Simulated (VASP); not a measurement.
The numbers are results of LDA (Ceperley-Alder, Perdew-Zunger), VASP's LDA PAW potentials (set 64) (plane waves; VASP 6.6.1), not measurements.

VASP ran on this input.

KPOINTS:
```
Regular mesh
0
G
  8 8 5
```

**INCAR**
```
# general
SYSTEM =VBr2
PREC   =Accurate
ENCUT  =400
LREAL  =F
LASPH  =T

# electronic loop
EDIFF  =1E-7
NELM   =100
ALGO   =Normal
LMAXMIX=4

# smearing
ISMEAR =-5

# spin
ISPIN  =2

# ions
ISIF   =2

# output
LWAVE  =F
LCHARG =T
LORBIT =11
NEDOS  =601

# other
LEFG   =T
```

### POSCAR
```
VBr2
3.704290
  1.0000001149   0.0000000000   0.0000000000
 -0.5000000574   0.8660254806   0.0000000000
  0.0000000000   0.0000000000   1.5701578961
V Br
1 2
Direct
  0.0000000000   0.0000000000   0.0000000000
  0.3333330000   0.6666670000   0.2422023939
  0.6666670000   0.3333330000   0.7577976061
```

POTCAR, in this order: V_sv Br (LDA.64 set). Program: vasp_std. The INCAR's line for the spin-polarised start is left out here.

The run has a spin-polarised start. Other spin orders were not tried in this run.

**Question.** Estimate the energy per atom (σ→0), cell moment.

**Answer.** 
```json
{
  "energy per atom (σ→0)": "-5.400 eV/atom",
  "cell_moment": "3.00 μB"
}
```

**OSZICAR**
```
...
DAV:  10    -0.162006371921E+02   -0.39619E-03   -0.33172E-03  3666   0.405E-01    0.148E-01
DAV:  11    -0.162006346666E+02    0.25255E-05   -0.38179E-04  3162   0.151E-01    0.514E-02
DAV:  12    -0.162006394348E+02   -0.47682E-05   -0.56743E-05  3296   0.534E-02    0.205E-02
DAV:  13    -0.162006412735E+02   -0.18388E-05   -0.45774E-06  3572   0.177E-02    0.798E-03
DAV:  14    -0.162006420925E+02   -0.81897E-06   -0.73418E-07  3548   0.846E-03    0.387E-03
DAV:  15    -0.162006423688E+02   -0.27627E-06   -0.23985E-07  2998   0.325E-03    0.129E-03
DAV:  16    -0.162006423772E+02   -0.84447E-08   -0.33095E-08  1720   0.128E-03
   1 F= -.16200642E+02 E0= -.16200642E+02  d E =0.000000E+00  mag=     3.0000
```

The structure comes from a computed database's VBr2 entry (P-3m1); how it stands against other phases isn't given here. It was relaxed first, which changed the volume by -15 %.
